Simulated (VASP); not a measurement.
These are PBE GGA, VASP's PBE PAW potentials (set 64) (plane waves; VASP 6.6.1) values and carry that method's errors.

VASP ran on this input.

### INCAR
```
ALGO = Normal
DIPOL = 0.5 0.5 0.5
EDIFF = 1E-5
EDIFFG = -0.03
ENCUT = 450
GGA = PE
IBRION = 2
IDIPOL = 3
ISIF = 2
ISMEAR = 0
LASPH = .TRUE.
LCHARG = .FALSE.
LDIPOL = .TRUE.
LREAL = Auto
LWAVE = .TRUE.
NELM = 100
NELMIN = 4
NSW = 50
PREC = Normal
SIGMA = 0.05
SYSTEM = NaF(110) slab
```

### KPOINTS
```
Automatic mesh
0
Gamma
6 4 1
0 0 0
```

POSCAR:
```
NaF(110) slab
1
    3.3195965673     0.0000000000     0.0000000000
    0.0000000000     4.6946190562    -0.0000000000
   -0.0000000000    -0.0000000000    31.8073338585
Na F
10 10
Direct
  0.0000000000   0.0000000000   0.2651770000
  0.5000000000   0.5000000000   0.3173600000
  0.0000000000   0.0000000000   0.3695430000
  0.5000000000   0.5000000000   0.4217260000
  0.0000000000   0.0000000000   0.4739090000
  0.5000000000   0.5000000000   0.5260910000
  0.0000000000   0.0000000000   0.5782740000
  0.5000000000   0.5000000000   0.6304570000
  0.0000000000   0.0000000000   0.6826400000
  0.5000000000   0.5000000000   0.7348230000
  0.5000000000   0.0000000000   0.3173600000
  0.0000000000   0.5000000000   0.2651770000
  0.5000000000   0.0000000000   0.4217260000
  0.0000000000   0.5000000000   0.3695430000
  0.5000000000   0.0000000000   0.5260910000
  0.0000000000   0.5000000000   0.4739090000
  0.5000000000   0.0000000000   0.6304570000
  0.0000000000   0.5000000000   0.5782740000
  0.5000000000   0.0000000000   0.7348230000
  0.0000000000   0.5000000000   0.6826400000
```

POTCAR, in this order: Na_pv F (PBE.64 set). Program: vasp_std.

The resulting files:

OSZICAR:
```
...
DAV:   1     0.171258996524E+04    0.17126E+04   -0.68476E+04  2184   0.158E+03
DAV:   2     0.152512177270E+03   -0.15601E+04   -0.15086E+04  2304   0.468E+02
DAV:   3    -0.845755265472E+02   -0.23709E+03   -0.23525E+03  2348   0.205E+02
DAV:   4    -0.947628885223E+02   -0.10187E+02   -0.10141E+02  2288   0.456E+01
DAV:   5    -0.950656298075E+02   -0.30274E+00   -0.30234E+00  2312   0.810E+00    0.172E+01
DAV:   6    -0.850811585677E+02    0.99845E+01   -0.39261E+01  3124   0.242E+01    0.595E+00
DAV:   7    -0.848730291761E+02    0.20813E+00   -0.15566E+00  2724   0.568E+00    0.387E+00
DAV:   8    -0.845642167885E+02    0.30881E+00   -0.39563E-01  2952   0.817E+00    0.559E-01
DAV:   9    -0.845245257252E+02    0.39691E-01   -0.20030E-01  2800   0.296E+00    0.364E-01
DAV:  10    -0.845018746803E+02    0.22651E-01   -0.58655E-02  2748   0.153E+00    0.252E-01
DAV:  11    -0.844948707518E+02    0.70039E-02   -0.13682E-02  2364   0.575E-01    0.151E-01
DAV:  12    -0.844918586877E+02    0.30121E-02   -0.60762E-03  2832   0.644E-01    0.851E-02
DAV:  13    -0.844921376577E+02   -0.27897E-03   -0.29616E-03  2696   0.416E-01    0.955E-02
DAV:  14    -0.844929263538E+02   -0.78870E-03   -0.21094E-03  2516   0.321E-01    0.467E-02
DAV:  15    -0.844934299023E+02   -0.50355E-03   -0.65894E-04  2248   0.148E-01    0.383E-02
DAV:  16    -0.844942487522E+02   -0.81885E-03   -0.31526E-04  2304   0.125E-01    0.211E-02
DAV:  17    -0.844949577197E+02   -0.70897E-03   -0.62826E-05  1812   0.645E-02    0.141E-02
DAV:  18    -0.844954002037E+02   -0.44248E-03   -0.82723E-05  1700   0.773E-02    0.900E-03
DAV:  19    -0.844955626228E+02   -0.16242E-03   -0.28896E-05  1416   0.466E-02    0.314E-03
DAV:  20    -0.844956047445E+02   -0.42122E-04   -0.15291E-05  1432   0.217E-02    0.347E-03
DAV:  21    -0.844956341808E+02   -0.29436E-04   -0.22976E-06  1388   0.163E-02    0.183E-03
DAV:  22    -0.844956841282E+02   -0.49947E-04   -0.56068E-06  1368   0.198E-02    0.437E-03
DAV:  23    -0.844956915447E+02   -0.74165E-05   -0.19900E-06  1480   0.127E-02
   1 F= -.84495692E+02 E0= -.84495692E+02  d E =-.844957E+02
       N       E                     dE             d eps       ncg     rms          rms(c)
DAV:   1    -0.845027110435E+02   -0.70269E-02   -0.54458E+00  2144   0.853E+00    0.294E-01
DAV:   2    -0.845161801228E+02   -0.13469E-01   -0.13993E-01  2140   0.144E+00    0.128E-01
DAV:   3    -0.845161839181E+02   -0.37953E-05   -0.24487E-03  2364   0.233E-01    0.934E-02
DAV:   4    -0.845160210677E+02    0.16285E-03   -0.35209E-04  2124   0.152E-01    0.354E-02
DAV:   5    -0.845160371535E+02   -0.16086E-04   -0.23533E-04  2304   0.762E-02    0.125E-02
DAV:   6    -0.845160600640E+02   -0.22910E-04   -0.52712E-05  1732   0.473E-02    0.982E-03
DAV:   7    -0.845160686073E+02   -0.85433E-05   -0.14462E-05  1644   0.284E-02
   2 F= -.84516069E+02 E0= -.84516069E+02  d E =-.203771E-01
       N       E                     dE             d eps       ncg     rms          rms(c)
DAV:   1    -0.844143220468E+02    0.10174E+00   -0.49211E+01  2140   0.258E+01    0.914E-01
DAV:   2    -0.845500691614E+02   -0.13575E+00   -0.14150E+00  2144   0.454E+00    0.417E-01
DAV:   3    -0.845501281869E+02   -0.59026E-04   -0.28804E-02  2392   0.888E-01    0.304E-01
DAV:   4    -0.845486501674E+02    0.14780E-02   -0.43157E-03  2632   0.506E-01    0.131E-01
DAV:   5    -0.845486304139E+02    0.19754E-04   -0.17489E-03  2604   0.235E-01    0.604E-02
DAV:   6    -0.845487283066E+02   -0.97893E-04   -0.58512E-04  2416   0.235E-01    0.258E-02
DAV:   7    -0.845487950470E+02   -0.66740E-04   -0.29846E-04  2256   0.868E-02    0.244E-02
DAV:   8    -0.845488509023E+02   -0.55855E-04   -0.18717E-04  1648   0.936E-02    0.228E-02
DAV:   9    -0.845489228534E+02   -0.71951E-04   -0.69197E-05  2004   0.787E-02    0.849E-03
DAV:  10    -0.845489741974E+02   -0.51344E-04   -0.41938E-05  1836   0.385E-02    0.434E-03
DAV:  11    -0.845490271737E+02   -0.52976E-04   -0.15476E-05  1516   0.233E-02    0.257E-03
DAV:  12    -0.845490542356E+02   -0.27062E-04   -0.50302E-06  1348   0.155E-02    0.137E-03
DAV:  13    -0.845490668301E+02   -0.12594E-04   -0.28253E-06  1312   0.129E-02    0.178E-03
DAV:  14    -0.845490757718E+02   -0.89417E-05   -0.91126E-07  1316   0.549E-03
   3 F= -.84549076E+02 E0= -.84549076E+02  d E =-.533842E-01
       N       E                     dE             d eps       ncg     rms          rms(c)
DAV:   1    -0.845447800722E+02    0.42868E-02   -0.21575E+00  2124   0.535E+00    0.189E-01
DAV:   2    -0.845502116761E+02   -0.54316E-02   -0.56543E-02  2120   0.906E-01    0.830E-02
DAV:   3    -0.845501929354E+02    0.18741E-04   -0.93767E-04  2360   0.141E-01    0.604E-02
DAV:   4    -0.845501204144E+02    0.72521E-04   -0.13027E-04  1888   0.954E-02    0.224E-02
DAV:   5    -0.845501249543E+02   -0.45399E-05   -0.10385E-04  2264   0.503E-02    0.679E-03
DAV:   6    -0.845501325471E+02   -0.75928E-05   -0.17838E-05  1496   0.284E-02
   4 F= -.84550133E+02 E0= -.84550133E+02  d E =-.544410E-01
       N       E                     dE             d eps       ncg     rms          rms(c)
DAV:   1    -0.845488281693E+02    0.12968E-02   -0.21017E+00  2016   0.532E+00    0.175E-01
DAV:   2    -0.845534807379E+02   -0.46526E-02   -0.49144E-02  2112   0.871E-01    0.780E-02
DAV:   3    -0.845533854777E+02    0.95260E-04   -0.72691E-04  2384   0.138E-01    0.582E-02
DAV:   4    -0.845532017562E+02    0.18372E-03   -0.18671E-04  1880   0.128E-01    0.194E-02
DAV:   5    -0.845531601570E+02    0.41599E-04   -0.16101E-04  2364   0.841E-02    0.759E-03
DAV:   6    -0.845531486122E+02    0.11545E-04   -0.33427E-05  1860   0.424E-02    0.360E-03
DAV:   7    -0.845531318748E+02    0.16737E-04   -0.17838E-05  1416   0.517E-02    0.272E-03
DAV:   8    -0.845531333727E+02   -0.14980E-05   -0.12575E-05  1384   0.294E-02
   5 F= -.84553133E+02 E0= -.84553133E+02  d E =-.300083E-02
       N       E                     dE             d eps       ncg     rms          rms(c)
DAV:   1    -0.845494542851E+02    0.36776E-02   -0.21806E+00  2036   0.543E+00    0.179E-01
DAV:   2    -0.845542974466E+02   -0.48432E-02   -0.51638E-02  2144   0.893E-01    0.802E-02
DAV:   3    -0.845541795110E+02    0.11794E-03   -0.77153E-04  2472   0.143E-01    0.598E-02
DAV:   4    -0.845539548391E+02    0.22467E-03   -0.19827E-04  1960   0.133E-01    0.207E-02
DAV:   5    -0.845538979938E+02    0.56845E-04   -0.17613E-04  2440   0.923E-02    0.799E-03
DAV:   6    -0.845538845278E+02    0.13466E-04   -0.40950E-05  1932   0.507E-02    0.444E-03
DAV:   7    -0.845538707864E+02    0.13741E-04   -0.21866E-05  1532   0.530E-02    0.374E-03
DAV:   8    -0.845538777563E+02   -0.69698E-05   -0.14324E-05  1340   0.383E-02
   6 F= -.84553878E+02 E0= -.84553878E+02  d E =-.374521E-02
       N       E                     dE             d eps       ncg     rms          rms(c)
DAV:   1    -0.845537734473E+02    0.97339E-04   -0.75260E-02  2104   0.101E+00    0.354E-02
DAV:   2    -0.845539514642E+02   -0.17802E-03   -0.18377E-03  2136   0.168E-01    0.148E-02
DAV:   3    -0.845539506771E+02    0.78716E-06   -0.23369E-05  1556   0.262E-02    0.108E-02
DAV:   4    -0.845539505535E+02    0.12360E-06   -0.10025E-05  1360   0.281E-02
   7 F= -.84553951E+02 E0= -.84553951E+02  d E =-.381801E-02
       N       E                     dE             d eps       ncg     rms          rms(c)
DAV:   1    -0.845532068197E+02    0.74386E-03   -0.56721E-01  2092   0.297E+00    0.990E-02
DAV:   2    -0.845546468654E+02   -0.14400E-02   -0.15010E-02  2192   0.499E-01    0.430E-02
DAV:   3    -0.845546299774E+02    0.16888E-04   -0.22077E-04  2424   0.802E-02    0.312E-02
DAV:   4    -0.845545962524E+02    0.33725E-04   -0.42736E-05  1672   0.894E-02    0.101E-02
DAV:   5    -0.845545941047E+02    0.21477E-05   -0.42625E-05  1936   0.542E-02
   8 F= -.84554594E+02 E0= -.84554594E+02  d E =-.643551E-03
```

**OUTCAR**
```
------------------------ aborting loop because EDIFF is reached ----------------------------------------
  FORCE on cell =-STRESS in cart. coord.  units (eV):
  Direction    XX          YY          ZZ          XY          YZ          ZX
  --------------------------------------------------------------------------------------
  Total       -0.9655779     -6.1415302     -3.3837650      0.0000000      0.0000000      0.0000000
  in kB       -3.1209368    -19.8506278    -10.9369908      0.0000000      0.0000000      0.0000000
  external PRESSURE =     -11.3028518 kB  Pullay stress =       0.0000000 kB
  volume of cell :      495.69
      direct lattice vectors                 reciprocal lattice vectors
     3.319596567  0.000000000  0.000000000     0.301241425  0.000000000  0.000000000
     0.000000000  4.694619056  0.000000000     0.000000000  0.213009828  0.000000000
     0.000000000  0.000000000 31.807333859     0.000000000  0.000000000  0.031439290
  FREE ENERGIE OF THE ION-ELECTRON SYSTEM (eV)
  ---------------------------------------------------
  free  energy   TOTEN  =       -84.5545941047 eV

  energy  without entropy=      -84.5545941047  energy(sigma->0) =      -84.55459410

 reached required accuracy - stopping structural energy minimisation
```
(Selected blocks of OUTCAR.)

CONTCAR:
```
NaF(110) slab
   1.00000000000000
     3.3195965673000001    0.0000000000000000    0.0000000000000000
     0.0000000000000000    4.6946190561999996    0.0000000000000000
     0.0000000000000000    0.0000000000000000   31.8073338585000016
  Na              F
    10    10
Direct
     0.0000000000000000    0.0000000000000000    0.2676442886730360
     0.5000000000000000    0.5000000000000000    0.3151048421019693
     0.0000000000000000    0.0000000000000000    0.3696887851547242
     0.5000000000000000    0.5000000000000000    0.4215253767029553
     0.0000000000000000    0.0000000000000000    0.4739260832728937
     0.5000000000000000    0.5000000000000000    0.5260739167271062
     0.0000000000000000    0.0000000000000000    0.5784746232970448
     0.5000000000000000    0.5000000000000000    0.6303112148452759
     0.0000000000000000    0.0000000000000000    0.6848951578980308
     0.5000000000000000    0.5000000000000000    0.7323557113269641
     0.5000000000000000    0.0000000000000000    0.3159033035673475
     0.0000000000000000    0.5000000000000000    0.2661753530112552
     0.5000000000000000    0.0000000000000000    0.4215654892357528
     0.0000000000000000    0.5000000000000000    0.3695476147400383
     0.5000000000000000    0.0000000000000000    0.5261600410045220
     0.0000000000000000    0.5000000000000000    0.4738399589954778
     0.5000000000000000    0.0000000000000000    0.6304523852599618
     0.0000000000000000    0.5000000000000000    0.5784345107642473
     0.5000000000000000    0.0000000000000000    0.7338246469887448
     0.0000000000000000    0.5000000000000000    0.6840966964326526
```

File OUTCAR:
```
 val. band max:       -3.7964097378   @ k =   0.0000   0.0000   0.0000

 cond. band min:       1.0612004005   @ k =   0.0000   0.0000   0.0000


 Fermi energy:        -3.5342801222

 k-point     1 :       0.0000    0.0000    0.0000
  band No.  band energies     occupation
      1     -24.6302      2.00000
      2     -24.6301      2.00000
      3     -24.4490      2.00000
      4     -24.4490      2.00000
      5     -24.3730      2.00000
      6     -24.3730      2.00000
      7     -24.0550      2.00000
      8     -24.0423      2.00000
      9     -23.9388      2.00000
     10     -23.9087      2.00000
     11     -23.7719      2.00000
     12     -23.7356      2.00000
     13     -23.6661      2.00000
     14     -23.6651      2.00000
     15     -23.6299      2.00000
     16     -23.6298      2.00000
     17     -23.6119      2.00000
     18     -23.6014      2.00000
     19     -23.5617      2.00000
     20     -23.5484      2.00000
     21     -23.5250      2.00000
     22     -23.5239      2.00000
     23     -23.5156      2.00000
     24     -23.5059      2.00000
     25     -23.4882      2.00000
     26     -23.4869      2.00000
     27     -23.4446      2.00000
     28     -23.3867      2.00000
     29     -23.3401      2.00000
     30     -23.3401      2.00000
     31     -23.2738      2.00000
     32     -23.2738      2.00000
     33     -23.2195      2.00000
     34     -23.1818      2.00000
     35     -23.0366      2.00000
     36     -23.0054      2.00000
     37     -22.8902      2.00000
     38     -22.8778      2.00000
     39     -22.4556      2.00000
     40     -22.4551      2.00000
     41      -5.6330      2.00000
     42      -5.6025      2.00000
     43      -5.5670      2.00000
     44      -5.5656      2.00000
     45      -5.4435      2.00000
     46      -5.4238      2.00000
     47      -5.3127      2.00000
     48      -5.2538      2.00000
     49      -5.1716      2.00000
     50      -4.9986      2.00000
     51      -4.9816      2.00000
...
```

At this cut-off the stress carries a Pulay error, which pulls relaxed volumes low.

The cell is a thin slab with vacuum, built from NaF (rock salt): (110) face.
